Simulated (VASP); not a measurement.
The cell holds one Ge (diamond) (110) slab, with vacuum along c, ions free to move until forces fall under 0.03 eV/Å, no reconstruction beyond this cell, dipole correction on.

Input:

```
Ge
1.0
    5.75677     0.00000     0.00000
    0.00000     4.07065     0.00000
    0.00000     0.00000    27.47379
Ge
12
Direct
  0.12875   0.00000   0.68633
  0.37125   0.50000   0.68633
  0.62375   0.50000   0.61265
  0.87625   0.00000   0.61265
  0.12468   0.00000   0.53749
  0.37532   0.50000   0.53749
  0.62468   0.50000   0.46251
  0.87532   0.00000   0.46251
  0.12375   0.00000   0.38735
  0.37625   0.50000   0.38735
  0.62875   0.50000   0.31367
  0.87125   0.00000   0.31367
```

Calculation: PBE GGA, VASP's PBE PAW potentials (set 64) (plane waves; VASP). Settings: 400 eV cut-off, 5×7×1 Γ-centred mesh, first-order Methfessel-Paxton smearing of 0.10 eV, potentials Ge_d.

Slab and bulk use different k-meshes, so the surface energy is good to a few per cent at best.

Q: Predict its surface energy, work function, band gap (on the k-mesh).

A: 
The surface energy comes out as 1.23 J/m^2, the work function comes out as 4.66 eV and the band gap (on the k-mesh) is none (metal, semimetal or under 0.01 eV).

The cell is a thin slab with vacuum, built from Ge (diamond): (110) face.
